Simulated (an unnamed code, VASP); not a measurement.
# Cross-check of TiS2 between VASP and the unnamed code, part 2 of 2

Wanted: the spread between two codes on one cell, functional and k mesh. The cell is taken from a series of runs on this material, whose earlier steps may have relaxed, scaled, displaced or heated it; both programs get it as it stands.

VASP 6.6.1 and the unnamed code.

So far: The starting structure; VASP: zone-centre phonons, LDA.

**3. The unnamed code: zone-centre phonons, LDA**

Level of this step: the unnamed code beside VASP: Kohn-Sham DFT, plane waves, LDA (unnamed code).

The unnamed code runs on its PAW soft_1 files.

The same cell, functional (in two slightly different forms), mesh and smearing now go to the unnamed code, which takes its cutoff from its data sets.

input.yaml

```yaml
crystal:
  lattice:
    - [3.3200996716, 0.0, 0.0]
    - [-1.6600498358, 2.9327964718, 0.0]
    - [0.0, 0.0, 29.504]
  atoms:
    - { symbol: Ti, position: [0.0, 0.0, 0.3389370933] }
    - { symbol: S, position: [0.332001887, 0.6640037741, 0.3864201162] }
    - { symbol: S, position: [0.667998113, 0.3359962259, 0.2914540704] }
  periodic: [true, true, false]
kpoints:
  mp_grid: { grid: [15, 15, 1] }
hamiltonian:
  xc: lda
  pseudopotentials: { kind: paw, paw: { folder: soft_1 }, xc_functional: pbe }
scf:
  occupations: { method: methfessel_paxton, width: 0.2 }
output:
  eigenvalues: true
phonons:
  method: dfpt
```

Started as:

```sh
> dft run input.yaml --threads 4 --pin off --max-ram 16384MiB --backend cpu --events-out ev --progress --plain --runs-dir out
```

Numbers of over 12 decimals in the logs are rounded to 6 here.

Log:

```text
Warning: crystal.symmetry: narrowed to the stabiliser of the run's FFT grids — unitary ops 4 → 2. A phonons.method: dfpt run fills in the rows of the dynamical matrix that it does not solve by its symmetry operations, which is exact only for operations that map its FFT grids onto themselves: filled in by any other, the frequencies could depend on the order in which like atoms are typed, or, by more than the grids' own error, on where the crystal sits among the grids' points. Excluded: 2 operations. The run can therefore solve more perturbations, solve them on more k-points, or both, and cost more. [rest of the remark cut]
Engine: dft, aarch64-unknown-linux-gnu
Pseudopotentials: kind: paw
Pseudopotential: Ti, paw, valence charge 12, recommended cutoff 420 eV (normal), soft_1/Ti.paw
Pseudopotential: S, paw, valence charge 6, recommended cutoff 420 eV (normal), soft_1/S.paw
Functional definition: SPW92
  exchange = slater_x
  correlation = pw_c
Crystal: 3 atoms, lattice volume = 287.286 Å³
Basis set: ecut = 420 eV, 5679 PW (Γ), exchange–correlation on 48×48×400 points (8 copies of the dense FFT grid, shifted against one another)
Bands: 16, of which v1, the nominal top of the filled ones, is band 12 counted from 1 (11 counted from 0)
Symmetry: 4 space group operations
k-points: 64 of 225 (irreducible under 2 space group operations, time reversal used)
Non-local potential: Ti, projectors of the file, l = 0: 3, l = 1: 2, l = 2: 3, l = 3: 1
Non-local potential: S, projectors of the file, l = 0: 2, l = 1: 2, l = 2: 1
PAW form: soft (Blöchl's): semilocal exchange-correlation on the pseudo side does not see the compensation charge
PAW frozen core: Ti, regenerated for the run's functional, and the local potential with it (the file was generated under x = pbe(κ = 0.804, μ = 0.219515), c = pbe(β = 0.066725))
PAW frozen core: S, regenerated for the run's functional, and the local potential with it (the file was generated under x = pbe(κ = 0.804, μ = 0.219515), c = pbe(β = 0.066725))
PAW one-centre angular grid: Ti, 590 points (default); XC on 64 Gauss nodes
PAW one-centre angular grid: S, 110 points (default); XC on 64 Gauss nodes
Initial density: superposition of atomic densities (neutral atoms: chi_scale 0, normalization atom)
Initial wavefunctions: pseudopotential atomic-orbital guess
Functional: x = slater, c = lda
SCF iter   1: F=—  HF=-4194.250194 eV  |F-HF|=—  |Δ(HF+E_count)|=         —  Δρ=3.00e-2  dr2=3.28e0  ethr=3.10e-3  ⟨swp⟩=15.7  Hψ=10512  notcnv=0
preconditioner: auto → none  [insulator: Δε(μ)=0.646 eV  Ē_g=7.836 eV  σ=0.200 eV  W_gap=1.04  n_scr=16 (ndim 8)  ℏωp=8.8 eV  f_vac=0.763  D(μ)=-0.01/eV (n_scr^D=0)  ε∞_Penn≈2.3]
SCF iter   2: F=—  HF=-4194.143747 eV  |F-HF|=—  |Δ(HF+E_count)|=   1.06e-1  S|Δr|=    0.00e0  Δρ=4.11e-2  dr2=8.41e0  ethr=3.10e-3  ⟨swp⟩=4.9  Hψ=3498  notcnv=0  recentre
preconditioner: auto → LDOS  [metal: Δε(μ)=0.051 eV  Ē_g=6.264 eV  σ=0.200 eV  W_gap=0.21  n_scr=16 (ndim 8)  ℏωp=8.8 eV  f_vac=0.770  D(μ)=1.85/eV (n_scr^D=10)  β→1.0]
SCF iter   3: F=—  HF=-4193.470259 eV  |F-HF|=—  |Δ(HF+E_count)|=   6.73e-1  S|Δr|=    0.00e0  Δρ=1.42e-2  dr2=7.21e-1  ethr=3.10e-3  ⟨swp⟩=4.8  Hψ=3053  notcnv=0
SCF iter   4: F=—  HF=-4193.303203 eV  |F-HF|=—  |Δ(HF+E_count)|=   1.67e-1  S|Δr|=    0.00e0  Δρ=2.16e-3  dr2=1.30e-2  ethr=3.01e-3  ⟨swp⟩=3.0  Hψ=2157  notcnv=0
SCF iter   5: F=—  HF=-4193.302806 eV  |F-HF|=—  |Δ(HF+E_count)|=   3.97e-4  S|Δr|=    0.00e0  Δρ=7.74e-4  dr2=1.40e-3  ethr=5.43e-5  ⟨swp⟩=3.1  Hψ=2259  notcnv=0
SCF iter   6: F=—  HF=-4193.302560 eV  |F-HF|=—  |Δ(HF+E_count)|=   2.46e-4  S|Δr|=    0.00e0  Δρ=2.05e-4  dr2=8.63e-5  ethr=5.82e-6  ⟨swp⟩=3.7  Hψ=2446  notcnv=0
SCF iter   7: F=—  HF=-4193.302570 eV  |F-HF|=—  |Δ(HF+E_count)|=   9.59e-6  S|Δr|=    0.00e0  Δρ=1.35e-5  dr2=2.04e-6  ethr=3.60e-7  ⟨swp⟩=2.6  Hψ=2169  notcnv=0
SCF iter   8: F=—  HF=-4193.302479 eV  |F-HF|=—  |Δ(HF+E_count)|=   9.13e-5  S|Δr|=    0.00e0  Δρ=6.87e-6  dr2=1.36e-7  ethr=8.48e-9  ⟨swp⟩=3.1  Hψ=2055  notcnv=0
SCF iter   9: F=—  HF=-4193.302479 eV  |F-HF|=—  |Δ(HF+E_count)|=   5.69e-8  S|Δr|=    0.00e0  Δρ=4.74e-7  dr2=6.19e-10  ethr=5.65e-10  ⟨swp⟩=3.4  Hψ=2148  notcnv=0
SCF iter  10: F=—  HF=-4193.302479 eV  |F-HF|=—  |Δ(HF+E_count)|=   4.54e-9  S|Δr|=    0.00e0  Δρ=1.01e-7  dr2=1.49e-11  ethr=2.58e-12  ⟨swp⟩=4.3  Hψ=2664  notcnv=0
SCF iter  11: F=-4193.302479 eV  HF=-4193.302479 eV  |F-HF|=1.18e-11  |Δ(HF+E_count)|=  4.97e-10  S|Δr|=    0.00e0  Δρ=3.92e-8  dr2=6.13e-12  ethr=1.00e-12  ⟨swp⟩=13.9  Hψ=8501  notcnv=0
SCF 1 converged in 11 iterations: F = -4193.302479 eV  dr2 = 6.13e-12
  greatest PAW one-centre occupation: 0.998 electrons in one spin orbital (limit 2), on the Ti atom at site 0 (counted from 0), in its partial waves of l = 0
DFPT response loops at Γ: preconditioner auto → none (partly filled bands, converged f_vac=0.772); β = 0.50; Broyden in place of MSR1
SCF converged after 11 iterations
Stability not checked: this state was not tested for a lower state beside it, because cold or Methfessel-Paxton smearing, or corrected tetrahedra, fill the levels in a way that the test cannot read (fill_not_monotonic; see scf.lower_state_search)
Free energy (F): -4193.302479 eV
Harris-Foulkes:  -4193.302479 eV  (|F-HF|=1.18e-11)
Internal energy: -4193.305113 eV  (E = F + TS)
E sigma→0 (E₀):  -4193.303137 eV
Entropy (-TS):   0.002634 eV (0.878 meV/atom)
Fermi energy:    -5.949778 eV
Step filling:    the computed levels leave a gap of 0.0234 eV = 0.1 smearing widths at the electron count; against every level under it full and every level over it empty, smearing changes F+E_penalty+E_count by +0.392 meV and its σ→0 estimate by -0.267 meV
--- Per-component energies (eV) ---
  E_band       = -541.514523
  E_kinetic    = 492.256726
  E_local      = -33882.739903  (includes V_loc(G=0)·N_el)
  E_nonlocal   = 134.844546
  E_hartree    = 16609.513925
  E_xc         = -292.014711
  E_vxc        = -311.527959  (∫ρ·V_xc dr)
  E_paw        = -2146.499592  (= ΣΔE_a)
  E_vpaw       = -193.375632  (= ΣTr[D̂ρ^β])
  E_aug_tail   = -0.000076  (compensation charges beyond the density's cutoff)
  E_ewald      = 14890.701627
  E_core_change = 0.632346  (= ΣΔE_core)
  E_smearing   = 0.002634  (= −TS)
  E_closure    = 0.000000  (closes the sum)
  Σ components = -4193.302479   (vs F -4193.302479, Δ=0.00e0)
--- Band table (eV; the first three rows and the last of 64) ---
  k-point 0: bands = [... 8 lower, -8.7061, -7.4099, -5.8543, -5.7157, -5.5501, -5.4468, -4.8400, -2.0622]
  k-point 1: bands = [... 8 lower, -8.6840, -7.2552, -6.4294, -6.0725, -5.3534, -5.0983, -4.7114, -2.2966]
  k-point 2: bands = [... 8 lower, -8.6262, -7.3327, -6.9947, -6.4953, -5.3607, -4.7089, -4.4548, -2.7208]
  k-point 63: bands = [... 8 lower, -8.9561, -8.8303, -8.5964, -7.6273, -5.0035, -4.4372, -4.0176, -3.0099]
--- Phonons (Γ-DFPT): 9 representative perturbations + reference, on 64 of 225 k-points (Σ response iterations 47) ---
  ASR residual: 3.275e-5 → 0.000e0 eV/Å²; symmetrization residual: 1.654e-5 eV/Å²
  The last average, over the group as it would stand without the narrowing to the FFT grids, took up to 6.945e-7 eV/Å² of the zone centre's force constants
  ASR residual per site (eV/Å²): 2.57e-5 3.16e-5 3.28e-5
  Γ frequencies (cm⁻¹): 0.00 0.00 0.00 173.57 179.02 244.96 247.29 330.99 380.72
  non-analytic LO–TO correction: not included (Born effective charges unavailable; polar crystals: no LO–TO splitting at Γ)
```

It took 1.7 min on 4 threads of Arm Neoverse V1, shared host; peak memory 1.3 GiB.

Reading the cycles: dr2 is the Hartree energy of the density residual (eV), the measure of convergence; HF is the Harris–Foulkes estimate of the energy, which meets the free energy F at convergence.

**4. Comparison**

Known differences besides the potentials themselves: the unnamed code cuts the interaction across the vacuum, VASP repeats the sheet without a dipole correction; the cutoff is 420 eV in the unnamed code and 500 eV in VASP; VASP's log shows a relativistic correction to its local exchange, the unnamed code's none. Total energies have different zeros and are not compared.

Both answers:

```csv
quantity,unnamed code,VASP,difference
optical mode 1 (cm⁻¹),173.6,173.7,-0.10 %
optical mode 2 (cm⁻¹),179.0,179.4,-0.20 %
optical mode 3 (cm⁻¹),245.0,244.6,+0.13 %
optical mode 4 (cm⁻¹),247.3,247.1,+0.07 %
optical mode 5 (cm⁻¹),331.0,330.4,+0.18 %
optical mode 6 (cm⁻¹),380.7,380.6,+0.03 %
```

Modes are paired by rising frequency, not by their patterns, so a pair may set unlike modes beside each other; they are those without the splitting of longitudinal modes. Where the cell holds vacuum, a pressure given here is an average over it and none of the material.

**5. What came out**

| Quantity | Value |
| --- | --- |
| r.m.s. difference of the optical zone-centre modes, each program's sorted by frequency (zone-centre phonons, LDA) | 0.34 cm⁻¹ |

**Reading.** The r.m.s. difference of the optical zone-centre modes, each program's sorted by frequency is 0.34 cm⁻¹ (zone-centre phonons, LDA). Such differences can come from data sets, numerical settings and the points named under the comparisons, not from the functional's error against experiment.

[Lines on the potential files, build, host, timing and source positions are cut from VASP's logs without a mark.]

[Logs are printed without paths, hosts, clocks, repeated set-up lines and the standing remarks that a program may print on its own settings, such as how far it seeks lower states.]

[Hosts, paths, dates, database ids (printed as entryN), source tags and the programs' standing remarks are cut or masked in the printed files.]

[VASP runs that did not converge can be left out without a line of their own.]
